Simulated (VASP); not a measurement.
Consider the following.

```
CELL_PARAMETERS angstrom
      0.00000     2.60000     2.60000
      2.60000     0.00000     2.60000
      2.60000     2.60000     0.00000
ATOMIC_POSITIONS crystal
  Mg 0.00000 0.00000 0.00000
  S  0.50000 0.50000 0.50000
```

Level of theory: G0W0 on PBE orbitals, VASP's PBE PAW potentials (set 64) (plane waves; VASP). Settings: PREC = Normal, 500 eV cut-off, 6×6×6 Γ-centred mesh, Gaussian smearing of 0.010 eV, potentials Mg_sv_GW S_GW, 180 eV cut-off for the response function, 64 frequency points, quasiparticle corrections for the lowest 18 bands, orbitals read from an earlier run.

The mesh is coarse and the basis finite, so the quasiparticle values are not converged.

The job: MgS (rock salt), 2 atoms, G0W0@PBE, GW step (128 bands), 500 eV, 6×6×6 Γ-centred mesh. Roughly how much core time does it take on a busy server core?

About 40 core-minutes (one run on a shared machine, a rough figure). It had 16 irreducible k-points, 128 bands, up to 911 plane waves and 0 electronic steps.

The compound is MgS in the rock salt structure. The cell was not relaxed at this level.
